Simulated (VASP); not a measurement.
Method: PBEsol GGA, VASP's PBE PAW potentials (set 64) (plane waves; VASP). For the first row: Numerical set-up: 520 eV cut-off, 14×14×3 Γ-centred mesh, tetrahedra with Blöchl corrections, potentials Al Cr_pv C.

```csv
system,energy (eV/atom)
AlCr₂C (sg194),-8.7823
Al (fcc),-4.0979
"Cr (bcc, AFM order)",-10.2423
C (graphite),-9.6457
```

The references are the elements' solids at the same level; no temperature or zero-point terms are added.  The AlCr₂C run ended without magnetic moments. Without a dispersion term, the spacing and binding between the layers of the graphite reference are unreliable; AlCr₂C itself has no such weakly bound layers.

Q: What is the formation energy per atom of AlCr$_{2}$C?

A: The references average (2×(-4.0979) + 4×(-10.2423) + 2×(-9.6457))/8 = -8.5571 eV, so the formation energy is -8.7823 − (-8.5571) = -0.225 eV/atom.
